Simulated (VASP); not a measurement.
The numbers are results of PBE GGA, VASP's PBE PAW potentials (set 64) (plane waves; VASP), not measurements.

VASP input:

**POSCAR**
```
EuO
1
    0.0497776847     2.4888842370     2.4888842370
    2.4888842370     0.0497776847     2.4888842370
    2.5386619217     2.5386619217     0.0000000000
Eu O
1 1
Direct
  0.0000000000   0.0000000000   0.0000000000
  0.5000000000   0.5000000000   0.5000000000
```

KPOINTS:
```
Automatic mesh
0
Gamma
8 8 8
0 0 0
```

### INCAR
```
# general
SYSTEM   =  EuO
PREC     =  Accurate
ENCUT    =  600   # plane-wave cut-off (eV)
LREAL    =  .False.   # projection in real space or not
LASPH    =  .True.

# electronic loop
EDIFF    =  1E-7
NELM     =  100   # most electronic steps
ALGO     =  Normal   # blocked Davidson
LMAXMIX  =  6   # l cut-off of mixed one-centre charges

# smearing
ISMEAR   =  0   # Gaussian
SIGMA    =  0.05   # width (eV)

# functional
GGA      =  PE

# ions
ISIF     =  2   # forces and stress, cell fixed

# output
LWAVE    =  .False.
LCHARG   =  .False.
```

POTCAR, in this order: Eu_2 O (PBE.64 set). Program: vasp_std.

The 4f electrons are frozen in the core of the lanthanide potential, so 4f levels, which can set the real gap, and their magnetism are missing.

**Question.** Estimate the energy per atom (σ→0).

**Answer.** 
```yaml
energy per atom (σ→0): -6.608 eV/atom
```

**OSZICAR**
```
...
DAV:   8    -0.132148928779E+02   -0.10354E-01   -0.82035E-02  3268   0.384E+00    0.558E-01
DAV:   9    -0.132146436900E+02    0.24919E-03   -0.30820E-03  2645   0.531E-01    0.126E-01
DAV:  10    -0.132150490522E+02   -0.40536E-03   -0.70132E-04  3141   0.321E-01    0.841E-02
DAV:  11    -0.132150516112E+02   -0.25590E-05   -0.33687E-05  3385   0.812E-02    0.288E-02
DAV:  12    -0.132150568902E+02   -0.52789E-05   -0.10003E-05  2321   0.318E-02    0.174E-03
DAV:  13    -0.132150570031E+02   -0.11297E-06   -0.43585E-07  3175   0.736E-03    0.111E-03
DAV:  14    -0.132150570735E+02   -0.70341E-07   -0.32648E-08  1453   0.171E-03
   1 F= -.13215057E+02 E0= -.13215057E+02  d E =-.294759E-13
```

The compound is EuO in the rock salt structure. This cell was strained or had an atom moved on purpose.
